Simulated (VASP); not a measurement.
Method: PBE GGA, VASP's PBE PAW potentials (set 64) (plane waves; VASP).

The input files of a VASP run:

INCAR:
```
SYSTEM = Ag2O
PREC = Accurate; ENCUT = 620; LREAL = .FALSE.
LASPH = .TRUE.
EDIFF = 1E-6; NELM = 100; ALGO = Normal
LMAXMIX = 4
ISMEAR = 0; SIGMA = 0.05
GGA = PE
IBRION = 2; NSW = 40; ISIF = 3
EDIFFG = -0.02; PSTRESS = 450
LWAVE = .FALSE.; LCHARG = .FALSE.
```

### POSCAR
```
Ag2O
1
    4.4500837474     0.0000000000     0.0000000000
    0.0000000000     4.4500837474     0.0000000000
    0.0000000000     0.0000000000     4.4500837474
Ag O
4 2
Direct
  0.7500000000   0.2500000000   0.7500000000
  0.2500000000   0.7500000000   0.7500000000
  0.7500000000   0.7500000000   0.2500000000
  0.2500000000   0.2500000000   0.2500000000
  0.0000000000   0.0000000000   0.0000000000
  0.5000000000   0.5000000000   0.5000000000
```

**KPOINTS**
```
Automatic mesh
0
Gamma
5 5 5
0 0 0
```

POTCAR, in this order: Ag O (PBE.64 set). Program: vasp_std.

The resulting files:

**OSZICAR**
```
       N       E                     dE             d eps       ncg     rms          rms(c)
DAV:   1     0.453529976514E+03    0.45353E+03   -0.32991E+04   660   0.194E+03
DAV:   2     0.217647383705E+01   -0.45135E+03   -0.43795E+03   716   0.415E+02
DAV:   3    -0.237737414475E+02   -0.25950E+02   -0.25712E+02   744   0.988E+01
DAV:   4    -0.240945301822E+02   -0.32079E+00   -0.32046E+00   699   0.114E+01
DAV:   5    -0.240968198310E+02   -0.22896E-02   -0.22894E-02   799   0.962E-01    0.328E+01
DAV:   6    -0.198429176360E+02    0.42539E+01   -0.23073E+01   797   0.388E+01    0.179E+01
DAV:   7    -0.197614555092E+02    0.81462E-01   -0.19799E+00   662   0.119E+01    0.124E+01
DAV:   8    -0.198296818620E+02   -0.68226E-01   -0.10185E+00   726   0.553E+00    0.373E+00
DAV:   9    -0.197349655979E+02    0.94716E-01   -0.26621E-01   818   0.361E+00    0.107E+00
DAV:  10    -0.197333514589E+02    0.16141E-02   -0.59104E-02   698   0.138E+00    0.265E-01
DAV:  11    -0.197332788040E+02    0.72655E-04   -0.76840E-04   692   0.195E-01    0.895E-02
DAV:  12    -0.197332713717E+02    0.74324E-05   -0.17307E-04   741   0.813E-02    0.711E-02
DAV:  13    -0.197332763174E+02   -0.49458E-05   -0.10301E-05   688   0.240E-02    0.406E-03
DAV:  14    -0.197332765964E+02   -0.27903E-06   -0.21096E-06   538   0.120E-02
   1 F= 0.50185061E+01 E0= 0.50185061E+01  d E =0.501851E+01
       N       E                     dE             d eps       ncg     rms          rms(c)
DAV:   1    -0.433014746112E+02   -0.23568E+02   -0.50136E+02   711   0.171E+02    0.432E+01
DAV:   2    -0.146593577255E+02    0.28642E+02   -0.10426E+02   711   0.756E+01    0.125E+01
DAV:   3    -0.140683996466E+02    0.59096E+00   -0.35185E+00   738   0.108E+01    0.988E+00
DAV:   4    -0.139043047046E+02    0.16409E+00   -0.11221E-01   711   0.400E+00    0.473E+00
DAV:   5    -0.138629294923E+02    0.41375E-01   -0.14140E-01   697   0.287E+00    0.758E-01
DAV:   6    -0.138601378205E+02    0.27917E-02   -0.14541E-02   717   0.111E+00    0.333E-01
DAV:   7    -0.138603018423E+02   -0.16402E-03   -0.14413E-03   661   0.237E-01    0.106E-01
DAV:   8    -0.138603288005E+02   -0.26958E-04   -0.53963E-05   761   0.443E-02    0.363E-02
DAV:   9    -0.138603434934E+02   -0.14693E-04   -0.33124E-05   722   0.300E-02    0.168E-02
DAV:  10    -0.138603409093E+02    0.25841E-05   -0.15124E-05   613   0.269E-02    0.764E-03
DAV:  11    -0.138603408811E+02    0.28164E-07   -0.12442E-06   347   0.102E-02
   2 F= 0.62838039E+01 E0= 0.62841674E+01  d E =0.126530E+01
       N       E                     dE             d eps       ncg     rms          rms(c)
DAV:   1    -0.319695080776E+02   -0.18109E+02   -0.24527E+02   677   0.130E+02    0.267E+01
DAV:   2    -0.192090010182E+02    0.12761E+02   -0.41871E+01   700   0.462E+01    0.184E+01
DAV:   3    -0.187059251676E+02    0.50308E+00   -0.13376E+00   693   0.105E+01    0.135E+01
DAV:   4    -0.185611196929E+02    0.14481E+00   -0.15664E-01   678   0.278E+00    0.299E+00
DAV:   5    -0.185478064663E+02    0.13313E-01   -0.29926E-02   733   0.175E+00    0.174E-01
DAV:   6    -0.185481319668E+02   -0.32550E-03   -0.26397E-03   662   0.333E-01    0.143E-01
DAV:   7    -0.185481884035E+02   -0.56437E-04   -0.58059E-04   722   0.137E-01    0.563E-02
DAV:   8    -0.185481656694E+02    0.22734E-04   -0.15636E-04   706   0.743E-02    0.279E-02
DAV:   9    -0.185481622883E+02    0.33811E-05   -0.72311E-06   657   0.197E-02    0.116E-02
DAV:  10    -0.185481629607E+02   -0.67237E-06   -0.16460E-06   344   0.806E-03
   3 F= 0.47505084E+01 E0= 0.47505084E+01  d E =-.267998E+00
       N       E                     dE             d eps       ncg     rms          rms(c)
DAV:   1    -0.184914143481E+02    0.56748E-01   -0.85847E-02   694   0.234E+00    0.475E-01
DAV:   2    -0.184866030747E+02    0.48113E-02   -0.17380E-02   710   0.959E-01    0.245E-01
DAV:   3    -0.184865022792E+02    0.10080E-03   -0.33344E-04   711   0.131E-01    0.169E-01
DAV:   4    -0.184864832429E+02    0.19036E-04   -0.62554E-05   681   0.595E-02    0.884E-03
DAV:   5    -0.184864825841E+02    0.65876E-06   -0.80638E-06   663   0.191E-02
   4 F= 0.47498047E+01 E0= 0.47498047E+01  d E =-.268701E+00
```

**OUTCAR**
```
------------------------ aborting loop because EDIFF is reached ----------------------------------------
  FORCE on cell =-STRESS in cart. coord.  units (eV):
  Direction    XX          YY          ZZ          XY          YZ          ZX
  --------------------------------------------------------------------------------------
  Total       23.1575600     23.1575600     23.1575600      0.0000000      0.0000000      0.0000000
  in kB      448.4753466    448.4753466    448.4753466      0.0000000      0.0000000      0.0000000
  external PRESSURE =      -1.5246534 kB  Pullay stress =     450.0000000 kB
  volume of cell :       82.73
      direct lattice vectors                 reciprocal lattice vectors
     4.357341534 -0.000000000  0.000000000     0.229497732  0.000000000 -0.000000000
     0.000000000  4.357341534  0.000000000     0.000000000  0.229497732 -0.000000000
     0.000000000  0.000000000  4.357341534     0.000000000  0.000000000  0.229497732
  FREE ENERGIE OF THE ION-ELECTRON SYSTEM (eV)
  ---------------------------------------------------
  free  energy   TOTEN  =       -18.4864825841 eV

  energy  without entropy=      -18.4864825841  energy(sigma->0) =      -18.48648258
  enthalpy is  TOTEN    =         4.7498046789 eV   P V=       23.2362872630

 reached required accuracy - stopping structural energy minimisation
```
(Selected blocks of OUTCAR.)

File CONTCAR:
```
Ag2O
   1.00000000000000
     4.3573415340873920   -0.0000000000000000    0.0000000000000000
     0.0000000000000000    4.3573415340873920    0.0000000000000000
     0.0000000000000000    0.0000000000000000    4.3573415340873920
  Ag              O
     4     2
Direct
     0.7500000000000000    0.2500000000000000    0.7500000000000000
     0.2500000000000000    0.7500000000000000    0.7500000000000000
     0.7500000000000000    0.7500000000000000    0.2500000000000000
     0.2500000000000000    0.2500000000000000    0.2500000000000000
     1.0000000000000000    0.0000000000000000    1.0000000000000000
     0.5000000000000000    0.5000000000000000    0.5000000000000000
```

**OUTCAR**
```
 val. band max:        8.2189427077   @ k =   0.0000   0.0000   0.0000

 cond. band min:       8.7954152411   @ k =   0.0000   0.0000   0.0000


 Fermi energy:         8.5158111101

 k-point     1 :       0.0000    0.0000    0.0000
  band No.  band energies     occupation
      1     -13.2738      2.00000
      2     -11.9275      2.00000
      3      -1.3881      2.00000
      4      -1.3881      2.00000
      5      -1.3881      2.00000
      6       1.5147      2.00000
      7       2.1279      2.00000
      8       2.1279      2.00000
      9       2.4381      2.00000
     10       2.4381      2.00000
     11       2.4381      2.00000
     12       2.7056      2.00000
     13       2.7056      2.00000
     14       2.7056      2.00000
     15       3.8885      2.00000
     16       3.8885      2.00000
     17       4.1549      2.00000
     18       4.1549      2.00000
     19       4.1549      2.00000
     20       4.4572      2.00000
     21       4.4572      2.00000
     22       4.4572      2.00000
     23       4.7746      2.00000
     24       4.7746      2.00000
     25       4.7746      2.00000
     26       8.2189      2.00000
     27       8.2189      2.00000
     28       8.2189      2.00000
     29       8.7954      0.00000
     30       9.1271      0.00000
     31       9.1271      0.00000
     32      16.6750      0.00000
     33      16.6750      0.00000

 k-point     2 :       0.2000    0.0000    0.0000
  band No.  band energies     occupation
      1     -13.1585      2.00000
      2     -12.0726      2.00000
      3      -1.2061      2.00000
      4      -1.2061      2.00000
      5      -1.1139      2.00000
      6       1.5766      2.00000
      7       1.5949      2.00000
      8       1.5949      2.00000
      9       1.8131      2.00000
     10       2.2800      2.00000
     11       2.5120      2.00000
     12       2.8234      2.00000
     13       3.1341      2.00000
     14       3.1341      2.00000
     15       3.9442      2.00000
...
```

Energy and stress use the plane-wave basis of the starting cell.

The compound is Ag2O in the cuprite structure. This run relaxes it under an external pressure of 45 GPa. Symmetry was kept, so distortions that lower it aren't found.
